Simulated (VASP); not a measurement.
OSZICAR of a VASP run on TlBr (CsCl type):

### OSZICAR
```
       N       E                     dE             d eps       ncg     rms          rms(c)
DAV:   1     0.101717910088E+03    0.10172E+03   -0.96621E+03   560   0.122E+03
DAV:   2    -0.165907856938E+01   -0.10338E+03   -0.10106E+03   674   0.250E+02
DAV:   3    -0.584968657319E+01   -0.41906E+01   -0.41822E+01   626   0.445E+01
DAV:   4    -0.587356194478E+01   -0.23875E-01   -0.23874E-01   662   0.418E+00
DAV:   5    -0.587377737038E+01   -0.21543E-03   -0.21543E-03   662   0.390E-01    0.243E+00
DAV:   6    -0.557239340062E+01    0.30138E+00   -0.52495E-01   644   0.384E+00    0.140E+00
DAV:   7    -0.553910671936E+01    0.33287E-01   -0.18090E-01   590   0.197E+00    0.805E-01
DAV:   8    -0.553999912884E+01   -0.89241E-03   -0.23046E-02   608   0.107E+00    0.146E-01
DAV:   9    -0.553964186718E+01    0.35726E-03   -0.25975E-03   662   0.274E-01    0.902E-02
DAV:  10    -0.553983946864E+01   -0.19760E-03   -0.50978E-04   590   0.123E-01    0.293E-02
DAV:  11    -0.553983065710E+01    0.88115E-05   -0.59199E-05   638   0.532E-02    0.665E-03
DAV:  12    -0.553983192925E+01   -0.12721E-05   -0.43635E-06   608   0.146E-02    0.275E-03
DAV:  13    -0.553983207260E+01   -0.14335E-06   -0.30398E-07   636   0.360E-03    0.874E-04
DAV:  14    -0.553983215337E+01   -0.80774E-07   -0.41810E-08   358   0.125E-03
   1 F= -.60604200E+01 E0= -.60604200E+01  d E =0.000000E+00
```

Question: Which electronic solver shows in the log?

Answer: It is blocked Davidson (ALGO = Normal, or the opening steps of other solvers). The INCAR had ALGO = Normal.

Question: Can the final energy be trusted as converged?

Answer: The run converged. It stopped with EDIFF = 1E-7, NELM = 100 (PBE GGA with D3 dispersion (zero damping), plane waves, VASP's PBE PAW potentials (set 64)).

The compound is TlBr in the CsCl type structure. It was relaxed first, which changed the volume by +9 %.
